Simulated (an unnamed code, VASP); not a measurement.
# Cross-check of GaSi3C3N between VASP and the unnamed code, part 2 of 3

Aim: how closely do two programs agree when they are given the same cell, functional and k mesh? The cell is generated by rule, not measured, and may not be a known phase. The cell is taken from a series of runs on this material, whose earlier steps may have relaxed, scaled, displaced or heated it; both programs get it as it stands.

VASP 6.6.1 and the unnamed code.

So far: Starting point; VASP: relaxation of cell and atoms, PBEsol, pair 1.

### Step 3. The unnamed code: relaxation of cell and atoms, PBEsol, pair 1

Level of this step: the unnamed code beside VASP: Kohn-Sham DFT, plane waves, PBEsol (unnamed code).

The unnamed code runs on its default PAW (the set named soft_2) files.

The same cell, functional, mesh and smearing now go to the unnamed code, which takes its cutoff from its data sets.

Input file input.yaml:

```yaml
crystal:
  lattice:
    - [3.1075, 0.0, 0.0]
    - [-1.55375, 2.69117, 0.0]
    - [0.0, 0.0, 10.17]
  atoms:
    - { symbol: C, position: [0.666667, 0.333333, 0.4375] }
    - { symbol: C, position: [0.333333, 0.666667, 0.6875] }
    - { symbol: C, position: [0.666667, 0.333333, 0.9375] }
    - { symbol: Ga, position: [0.333333, 0.666667, 0.0] }
    - { symbol: "N", position: [0.333333, 0.666667, 0.1875] }
    - { symbol: Si, position: [0.666667, 0.333333, 0.25] }
    - { symbol: Si, position: [0.333333, 0.666667, 0.5] }
    - { symbol: Si, position: [0.666667, 0.333333, 0.75] }
kpoints:
  mp_grid: { grid: [9, 9, 2] }
hamiltonian:
  xc: pbesol
scf:
  occupations: { method: gaussian, width: 0.1 }
output:
  forces: true
  stress: true
  eigenvalues: true
relax:
  adjacent_minimum: "off"
  f_tol: 0.05
  max_steps: 80
  cell: { stress_tol: 0.5 }
```

On the command line:

```sh
> dft run input.yaml --threads 8 --pin off --max-ram 14336MiB --backend cpu --events-out ev --progress --plain --runs-dir out
```

Numbers of over 12 decimals in the logs are rounded to 6 here.

The log of the run:

```text
Warning: the atoms were moved onto the symmetric positions of the space group found under crystal.symmetry.tolerance 1.0e-5 (fractional; no operation is sought that the atoms, as they stand in a round, miss by more than twice it, and no atom is moved by as much as it), and the run uses the moved positions. Before a round's move an operation carried an atom to 3.11e-6 Å from where it should land, the largest such dist [...]
The last accepted step is kept in <dir> (removed where the run ends without a failure and the disk answers)
Engine: dft, x86_64-unknown-linux-gnu
Pseudopotentials: kind: paw
Pseudopotential: C, paw, valence charge 4, recommended cutoff 420 eV (normal), C.paw
Pseudopotential: Ga, paw, valence charge 13, recommended cutoff 420 eV (normal), Ga.paw
Pseudopotential: N, paw, valence charge 5, recommended cutoff 420 eV (normal), N.paw
Pseudopotential: Si, paw, valence charge 4, recommended cutoff 420 eV (normal), Si.paw
Functional definition: PBEsol
  exchange = pbesol_x
  correlation = pbesol_c
Crystal: 8 atoms, lattice volume = 85.050 Å³
Basis set: ecut = 420 eV, 1653 PW (Γ), exchange–correlation on 48×48×144 points (8 copies of the dense FFT grid, shifted against one another)
Bands: 29, of which v1, the nominal top of the filled ones, is band 21 counted from 1 (20 counted from 0)
Symmetry: 6 space group operations
Space group: P3m1 (ITA 156), of the structure as read, at distance tolerance 4.4e-5 Å
k-points: 24 of 162 (time reversal used)
Non-local potential: C, projectors of the file, l = 0: 2, l = 1: 2, l = 2: 1
Non-local potential: Ga, projectors of the file, l = 0: 2, l = 1: 2, l = 2: 3, l = 3: 1
Non-local potential: N, projectors of the file, l = 0: 2, l = 1: 2, l = 2: 1
Non-local potential: Si, projectors of the file, l = 0: 2, l = 1: 2, l = 2: 2
PAW form: soft (Blöchl's): semilocal exchange-correlation on the pseudo side does not see the compensation charge
[...]
SCF iter   5: F=-6727.317374 eV  HF=-6727.317375 eV  |F-HF|=3.28e-7  |Δ(HF+E_count)|=   4.45e-6  Δρ=2.11e-5  dr2=6.55e-7  ethr=1.46e-8  ⟨swp⟩=2.0  Hψ=1149  notcnv=0
SCF iter   6: F=-6727.317374 eV  HF=-6727.317375 eV  |F-HF|=3.83e-9  |Δ(HF+E_count)|=   5.94e-8  Δρ=4.83e-6  dr2=2.40e-8  ethr=1.56e-9  ⟨swp⟩=3.0  Hψ=2802  notcnv=0
SCF 5 converged in 6 iterations: F = -6727.317374 eV  dr2 = 2.40e-8
relax step   5: F+E_penalty+E_count = -6727.31737450 eV  Δ(F+E_penalty+E_count) = -6.958e-3 eV  max|allowed force component| = 5.885e-2 eV/Å  Δτ_max = 0.0147 Å  P = -0.191 GPa  Ω = 85.728 Å³  energy of the carried Pulay correction = -1.513e-3 eV  (6 SCF iters, dr2 threshold 8.00e-7 eV, accepted)
[...]
relax step   6: F+E_penalty+E_count = -6727.31791818 eV  Δ(F+E_penalty+E_count) = -5.437e-4 eV  max|allowed force component| = 1.532e-2 eV/Å  Δτ_max = 0.0049 Å  P = +0.030 GPa  Ω = 85.655 Å³  energy of the carried Pulay correction = -1.351e-3 eV  (6 SCF iters, dr2 threshold 2.16e-7 eV, accepted)
[...]
relax step   7: F+E_penalty+E_count = -6727.31932152 eV  Δ(F+E_penalty+E_count) = -1.403e-3 eV  max|allowed force component| = 1.527e-2 eV/Å  Δτ_max = 0.0000 Å  P = +0.045 GPa  Ω = 85.655 Å³  stress off target by 1.74e-1 GPa  SCF on the basis re-selected at this cell (its energy is not comparable with the rows above)  (6 SCF iters)
basis re-selected at this cell: Δ(F+E_penalty+E_count) = -1.403e-3 eV, ΔP = +0.015 GPa vs the last step (what re-selecting the basis moved, of the pressure what is left beyond the Pulay correction that the steps carried, after the strain that the cell walked since its last selection, with what the two solves' SCF thresholds leave and, on support functions, any second-order correction that the steps lacked; it is no m [...]
SCF converged after 6 iterations
Free energy (F): -6727.319322 eV
Harris-Foulkes:  -6727.319322 eV  (|F-HF|=1.82e-12)
Internal energy: -6727.315528 eV  (E = F + TS)
E sigma→0 (E₀):  -6727.317425 eV
Entropy (-TS):   -0.003794 eV (-0.474 meV/atom)
Fermi energy:    11.267492 eV
--- Per-component energies (eV) ---
  E_band       = 76.463832
  E_kinetic    = 651.701420
  E_local      = -3264.522556  (includes V_loc(G=0)·N_el)
  E_nonlocal   = 626.418962
  E_hartree    = 1490.485917
  E_xc         = -442.160456
  E_vxc        = -461.967185  (∫ρ·V_xc dr)
  E_paw        = -3853.604563  (= ΣΔE_a)
  E_vpaw       = -456.138696  (= ΣTr[D̂ρ^β])
  E_aug_tail   = 0.000041  (compensation charges beyond the density's cutoff)
  E_ewald      = -1936.683355
  E_core_change = 1.049060  (= ΣΔE_core)
  E_smearing   = -0.003794  (= −TS)
  E_closure    = -0.000000  (closes the sum)
  Σ components = -6727.319322   (vs F -6727.319322, Δ=0.00e0)
--- Forces (eV/Å), atoms counted from 1 ---
  atom   1  C      0.00000000    -0.00000000     0.00288355
  atom   2  C      0.00000000     0.00000000    -0.01527495
  atom   3  C      0.00000000    -0.00000000     0.00616351
  atom   4  Ga     0.00000000     0.00000000     0.00611601
  atom   5  N      0.00000000     0.00000000     0.00666792
  atom   6  Si     0.00000000    -0.00000000    -0.01320956
  atom   7  Si     0.00000000     0.00000000    -0.00596070
  atom   8  Si     0.00000000    -0.00000000     0.01261369
  max |Σ_I F_I| component: 5.30e-7 eV/Å
--- Stress (GPa, compression-positive) ---
       -0.019204      -0.000000      -0.000000
        0.000000      -0.019204      -0.000000
       -0.000000      -0.000000       0.173518
  P = ⅓ Tr σ = 0.0450 GPa (0.450 kbar)
--- Band table (eV; the first three rows and the last of 24) ---
  k-point 0: bands = [... 17 lower, 9.3954, 9.3954, 11.1808, 11.5819, 11.5819, 14.4054, 15.3678, 15.3678, ... 4 higher]
  k-point 1: bands = [... 17 lower, 9.4018, 9.4018, 11.3712, 11.5800, 11.5800, 14.4194, 15.3515, 15.3515, ... 4 higher]
  k-point 2: bands = [... 17 lower, 8.9638, 9.1655, 10.6819, 11.3192, 11.8132, 14.5589, 14.9586, 15.6483, ... 4 higher]
  k-point 23: bands = [... 17 lower, 6.4111, 6.5875, 7.0542, 7.8574, 12.4710, 14.1179, 15.3133, 15.3673, ... 4 higher]
--- Relaxed structure (6 steps of the walk, 6 accepted, 1 SCFs on fresh bases) ---
  F+E_penalty+E_count = -6727.31932152 eV   max|allowed force component| = 1.527e-2 eV/Å   (the final SCF, on the basis selected at the relaxed cell)
  cell:  # Å, volume = 85.6550 Å³
    - [3.107944, 0, 0]
    - [-1.553972, 2.691559, 6.941974076824792e-19]
    - [0, 2.6233877700369784e-18, 10.239427]
  atoms:
    - { symbol: C, position: [0.666667, 0.333333, 0.437477] }
    - { symbol: C, position: [0.333333, 0.666667, 0.684372] }
    - { symbol: C, position: [0.666667, 0.333333, 0.929486] }
    - { symbol: Ga, position: [0.333333, 0.666667, -0.013834] }
    - { symbol: N, position: [0.333333, 0.666667, 0.202807] }
    - { symbol: Si, position: [0.666667, 0.333333, 0.257183] }
    - { symbol: Si, position: [0.333333, 0.666667, 0.502844] }
    - { symbol: Si, position: [0.666667, 0.333333, 0.749665] }
```

The job ended after 5.8 s (8 threads of Intel Xeon Platinum 8488C (Sapphire Rapids), shared host; peak memory 0.54 GiB).

### Step 4. Comparison

Known differences besides the potentials themselves: the cutoff is 420 eV in the unnamed code and 600 eV in VASP; the unnamed code makes its cores anew for this functional, VASP keeps those of its PBE data sets; the unnamed code adds a Pulay correction to the stress that steers its cell, VASP none. Total energies have different zeros and are not compared.

Both answers:

| quantity | unnamed code | VASP | difference |
| --- | --- | --- | --- |
| volume (Å³) | 85.65 | 85.70 | -0.06 % |
| edge a after relaxation, in the typed setting (Å) | 3.108 | 3.108 | +0.00 % |
| edge c after relaxation, in the typed setting (Å) | 10.239 | 10.246 | -0.06 % |

### Step 5. The unnamed code: relaxation of cell and atoms, PBEsol, pair 2

The relaxed volume is the usual yardstick between codes: in a stiff, nearly cubic crystal its relative difference is about their pressure difference at one cell divided by the bulk modulus.

The cell is taken from a series of runs on this material, whose earlier steps may have relaxed, scaled, displaced or heated it; both programs get it as it stands.

Input file input.yaml:

```yaml
crystal:
  lattice:
    - [3.1079440904, 0.0, 0.0]
    - [-1.5539720452, 2.6915585358, 0.0]
    - [0.0, 0.0, 10.2394272924]
  atoms:
    - { symbol: C, position: [0.6666666667, 0.3333333333, 0.4374765489] }
    - { symbol: C, position: [0.3333333333, 0.6666666667, 0.6843724374] }
    - { symbol: C, position: [0.6666666667, 0.3333333333, 0.9294856074] }
    - { symbol: Ga, position: [0.3333333333, 0.6666666667, -0.0138342153] }
    - { symbol: "N", position: [0.3333333333, 0.6666666667, 0.2028069687] }
    - { symbol: Si, position: [0.6666666667, 0.3333333333, 0.2571832973] }
    - { symbol: Si, position: [0.3333333333, 0.6666666667, 0.5028438838] }
    - { symbol: Si, position: [0.6666666667, 0.3333333333, 0.7496654719] }
kpoints:
  mp_grid: { grid: [15, 15, 4] }
hamiltonian:
  xc: pbesol
scf:
  occupations: { method: gaussian, width: 0.1 }
output:
  forces: true
  stress: true
  eigenvalues: true
relax:
  adjacent_minimum: "off"
  f_tol: 0.005
  max_steps: 80
  cell: { stress_tol: 0.05 }
```

The log of the run:

```text
[...]
Crystal: 8 atoms, lattice volume = 85.655 Å³
Basis set: ecut = 420 eV, 1655 PW (Γ), exchange–correlation on 48×48×144 points (8 copies of the dense FFT grid, shifted against one another)
Bands: 29, of which v1, the nominal top of the filled ones, is band 21 counted from 1 (20 counted from 0)
Symmetry: 6 space group operations
[...]
k-points: 100 of 900 (time reversal used)
[...]
atoms:
    - { symbol: C, position: [0.666667, 0.333333, 0.437431] }
    - { symbol: C, position: [0.333333, 0.666667, 0.684307] }
    - { symbol: C, position: [0.666667, 0.333333, 0.929493] }
    - { symbol: Ga, position: [0.333333, 0.666667, -0.014004] }
    - { symbol: N, position: [0.333333, 0.666667, 0.202920] }
    - { symbol: Si, position: [0.666667, 0.333333, 0.257234] }
    - { symbol: Si, position: [0.333333, 0.666667, 0.502874] }
    - { symbol: Si, position: [0.666667, 0.333333, 0.749745] }
[key lines of the parts left out:]
SCF converged after 6 iterations
Free energy (F): -6727.302090 eV
Fermi energy:    11.225463 eV
P = ⅓ Tr σ = 0.0032 GPa (0.032 kbar)
```

Wall time 12 s (8 threads of Intel Xeon Platinum 8488C (Sapphire Rapids), shared host); peak memory 0.68 GiB.

### Step 6. VASP: relaxation of cell and atoms, PBEsol, pair 2

The same cell, functional, mesh and smearing now go to VASP, with its own data sets.

Input file INCAR:

```
SYSTEM = GaSi3C3N
PREC = Accurate
ENCUT = 600
EDIFF = 1E-07
NELM = 120
ISMEAR = 0
SIGMA = 0.1
LREAL = .FALSE.
ALGO = Normal
GGA = PS
NBANDS = 29
LORBIT = 11
LWAVE = .FALSE.
LCHARG = .FALSE.
ISIF = 3
IBRION = 2
NSW = 80
EDIFFG = -0.005
LASPH = .TRUE.
GGA_COMPAT = .FALSE.
NELMIN = 4
KPAR = 2
```

Input file POSCAR:

```
GaSi3C3N
1.0
    3.1079440000      0.0000000000      0.0000000000
   -1.5539720000      2.6915590000      0.0000000000
    0.0000000000      0.0000000000     10.2394270000
C Ga N Si
3 1 1 3
Direct
    0.6666665428      0.3333330857      0.4374765307
    0.3333332095      0.6666664190      0.6843724751
    0.6666665428      0.3333330857      0.9294856050
    0.3333332095      0.6666664190      0.9861658274
    0.3333332095      0.6666664190      0.2028069539
    0.6666665428      0.3333330857      0.2571833365
    0.3333332095      0.6666664190      0.5028438603
    0.6666665428      0.3333330857      0.7496654842
```

Input file KPOINTS:

```
Automatic mesh
0
Gamma
15 15 4
0 0 0
```

Potentials, in the order of the species: C, Ga_d, N and Si (PBE family, release 64).

On the command line:

```sh
> mpirun -np 2 vasp_std
```

The log of the run:

```text
[banner, memory and clock lines left out]
running    2 mpi-ranks, on    1 nodes
[...]
[... a notice as in an earlier step ...]

 LDA part: xc-table for (Slater+PW92), standard interpolation
 POSCAR, INCAR and KPOINTS ok, starting setup
[...]
entering main loop
       N       E                     dE             d eps       ncg     rms          rms(c)
DAV:   1     0.338900033295E+03    0.33890E+03   -0.20924E+04  6134   0.200E+03
DAV:   2    -0.189070780650E+02   -0.35781E+03   -0.33688E+03  6626   0.508E+02
DAV:   3    -0.652750103015E+02   -0.46368E+02   -0.45370E+02  6566   0.137E+02
DAV:   4    -0.675937890206E+02   -0.23188E+01   -0.23091E+01  8256   0.319E+01
[...]
DAV:  15    -0.592265450704E+02   -0.17985E-05   -0.17991E-05  7503   0.244E-02    0.450E-03
DAV:  16    -0.592265445321E+02    0.53834E-06   -0.24262E-06  8478   0.228E-02    0.152E-03
DAV:  17    -0.592265444980E+02    0.34100E-07   -0.34700E-07  6477   0.798E-03
   1 F= -.59226544E+02 E0= -.59222451E+02  d E =-.592265E+02
[... from here on, the cycles between the ionic steps are left out ...]
   2 F= -.59226693E+02 E0= -.59222594E+02  d E =-.148120E-03
   3 F= -.59226801E+02 E0= -.59222704E+02  d E =-.256815E-03
   4 F= -.59226867E+02 E0= -.59222770E+02  d E =-.656990E-04
   5 F= -.59226867E+02 E0= -.59222770E+02  d E =-.660334E-04
   6 F= -.59226883E+02 E0= -.59222787E+02  d E =-.157980E-04
   7 F= -.59226883E+02 E0= -.59222787E+02  d E =-.160305E-04
   8 F= -.59226886E+02 E0= -.59222791E+02  d E =-.279008E-05
 trial-energy change:   -0.000003  1 .order   -0.000002   -0.000009    0.000004
 step:   0.6311(harm=  0.6311)  dis= 0.00025  next Energy=   -59.226887 (dE=-0.318E-05)
 reached required accuracy - stopping structural energy minimisation
```

From OUTCAR (step 6):

```text
  Total        0.0094359      0.0094359      0.0166055     -0.0000000      0.0000000      0.0000000
  in kB        0.1764413      0.1764414      0.3105063     -0.0000000      0.0000000      0.0000000
  external PRESSURE =       0.2211297 kB  Pullay stress =       0.0000000 kB

 POSITION                                       TOTAL-FORCE (eV/Angst)
 -----------------------------------------------------------------------------------
      1.55377      0.89707      4.48188        -0.000000     -0.000000      0.000379
     -0.00000      1.79414      7.01204         0.000000     -0.000000      0.000714
      1.55377      0.89707      9.52580         0.000000      0.000000      0.000359
     -0.00000      1.79414     10.09881        -0.000000     -0.000000     -0.000151
     -0.00000      1.79414      2.07813        -0.000000      0.000000     -0.002201
      1.55377      0.89707      2.63405        -0.000000     -0.000000      0.004808
     -0.00000      1.79414      5.15219        -0.000000     -0.000000     -0.002862
      1.55377      0.89707      7.68244        -0.000000     -0.000000     -0.001046
 -----------------------------------------------------------------------------------
    total drift:                                0.000000      0.001189     -0.000345

  FREE ENERGIE OF THE ION-ELECTRON SYSTEM (eV)
  ---------------------------------------------------
  free  energy   TOTEN  =       -59.2268861671 eV

  energy  without entropy=      -59.2186959221  energy(sigma->0) =      -59.22279104

[... 1 part as in an earlier step ...]

[... 3 further parts left out ...]
[key lines of the parts left out:]
E-fermi :   9.0655
```

### Step 7. Differences

Compared:

| quantity | unnamed code | VASP | difference |
| --- | --- | --- | --- |
| volume (Å³) | 85.66 | 85.68 | -0.02 % |
| edge a after relaxation, in the typed setting (Å) | 3.107 | 3.107 | +0.00 % |
| edge c after relaxation, in the typed setting (Å) | 10.244 | 10.245 | -0.01 % |

[end of part 2 of 3]

[Lines on the potential files, build, host, timing and source positions are cut from VASP's logs without a mark.]

[Logs are printed without paths, hosts, clocks, repeated set-up lines and the standing remarks that a program may print on its own settings, such as how far it seeks lower states.]

[Hosts, paths, dates, database ids (printed as entryN), source tags and the programs' standing remarks are cut or masked in the printed files.]

[VASP runs that did not converge can be left out without a line of their own.]
